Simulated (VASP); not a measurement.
Level of theory: PBE GGA, VASP's PBE PAW potentials (set 64) (plane waves; VASP).

VASP input:

### INCAR
```
SYSTEM = WS2
PREC = Accurate
ENCUT = 300
EDIFF = 1E-6
NELM = 100
ALGO = Normal
LREAL = .FALSE.
LASPH = .TRUE.
ISMEAR = 0
SIGMA = 0.01
GGA = PE
LMAXMIX = 6
LWAVE = .FALSE.
LCHARG = .FALSE.
ISIF = 2
```

KPOINTS:
```
Automatic mesh
0
Gamma
11 11 3
0 0 0
```

POSCAR:
```
WS2
1
    3.2192460000     0.0000000000     0.0000000000
   -1.6096230000     2.7879490000     0.0000000000
    0.0000000000     0.0000000000    13.1210410000
W S
2 4
Direct
  0.3333330000   0.6666670000   0.2500000000
  0.6666670000   0.3333330000   0.7500000000
  0.3333330000   0.6666670000   0.6298000000
  0.6666670000   0.3333330000   0.3702000000
  0.6666670000   0.3333330000   0.1298000000
  0.3333330000   0.6666670000   0.8702000000
```

POTCAR, in this order: W_sv S (PBE.64 set). Program: vasp_std.

The run wrote:

**OSZICAR**
```
       N       E                     dE             d eps       ncg     rms          rms(c)
DAV:   1     0.397943702516E+03    0.39794E+03   -0.22095E+04  2272   0.112E+03
DAV:   2    -0.255915446208E+02   -0.42354E+03   -0.41356E+03  2393   0.356E+02
DAV:   3    -0.494995474353E+02   -0.23908E+02   -0.23450E+02  2514   0.814E+01
DAV:   4    -0.501941940413E+02   -0.69465E+00   -0.69332E+00  2458   0.133E+01
DAV:   5    -0.502146306642E+02   -0.20437E-01   -0.20430E-01  2503   0.227E+00    0.351E+01
DAV:   6    -0.476703613134E+02    0.25443E+01   -0.16873E+01  2282   0.227E+01    0.158E+01
DAV:   7    -0.474082166332E+02    0.26214E+00   -0.41307E+00  2299   0.942E+00    0.636E+00
DAV:   8    -0.472888326204E+02    0.11938E+00   -0.57136E-01  2723   0.442E+00    0.181E+00
DAV:   9    -0.472901921191E+02   -0.13595E-02   -0.58497E-02  2567   0.122E+00    0.873E-01
DAV:  10    -0.472889272651E+02    0.12649E-02   -0.28099E-02  2548   0.103E+00    0.321E-01
DAV:  11    -0.472885389765E+02    0.38829E-03   -0.46308E-03  2428   0.404E-01    0.144E-01
DAV:  12    -0.472885371837E+02    0.17928E-05   -0.20607E-04  2499   0.767E-02    0.715E-02
DAV:  13    -0.472885554116E+02   -0.18228E-04   -0.10312E-04  2670   0.547E-02    0.256E-02
DAV:  14    -0.472885591353E+02   -0.37237E-05   -0.79413E-06  2195   0.146E-02    0.940E-03
DAV:  15    -0.472885596397E+02   -0.50433E-06   -0.13531E-06  1803   0.715E-03
   1 F= -.47288560E+02 E0= -.47288560E+02  d E =-.154566E-32
```

### OUTCAR
```
------------------------ aborting loop because EDIFF is reached ----------------------------------------
  FORCE on cell =-STRESS in cart. coord.  units (eV):
  Direction    XX          YY          ZZ          XY          YZ          ZX
  --------------------------------------------------------------------------------------
  Total       -2.8772797     -2.8772801     -1.9837100      0.0000000      0.0000000      0.0000000
  in kB      -39.1458193    -39.1458244    -26.9886705      0.0000000      0.0000000      0.0000000
  external PRESSURE =     -35.0934381 kB  Pullay stress =       0.0000000 kB
  volume of cell :      117.76
      direct lattice vectors                 reciprocal lattice vectors
     3.219246000  0.000000000  0.000000000     0.310631744  0.179343309  0.000000000
    -1.609623000  2.787949000  0.000000000     0.000000000  0.358686619  0.000000000
     0.000000000  0.000000000 13.121041000     0.000000000  0.000000000  0.076213465
 POSITION                                       TOTAL-FORCE (eV/Angst)
 -----------------------------------------------------------------------------------
     -0.00000      1.85863      3.28026        -0.000000     -0.000000      0.000000
      1.60962      0.92932      9.84078         0.000000     -0.000000      0.000000
     -0.00000      1.85863      8.26363        -0.000000      0.000000      0.343210
      1.60962      0.92932      4.85741        -0.000000      0.000000     -0.343210
      1.60962      0.92932      1.70311         0.000000      0.000000      0.343210
     -0.00000      1.85863     11.41793        -0.000000     -0.000000     -0.343210
 -----------------------------------------------------------------------------------
    total drift:                               -0.001121      0.000446     -0.000036
  FREE ENERGIE OF THE ION-ELECTRON SYSTEM (eV)
  ---------------------------------------------------
  free  energy   TOTEN  =       -47.2885596397 eV

  energy  without entropy=      -47.2885596397  energy(sigma->0) =      -47.28855964
```
(Selected blocks of OUTCAR.)

At this cut-off the stress carries a Pulay error, which pulls relaxed volumes low.

The structure is a computed database's layered WS2 entry (P6_3/mmc) with its cell scaled, so the forces and stress aren't those of the entry itself; how it stands against other phases isn't given here. The cell was not relaxed at this level. The run is one of a series of settings (GGA = PE, KPOINTS 11×11×3 Γ-centred mesh against the base run), some of them coarse on purpose.
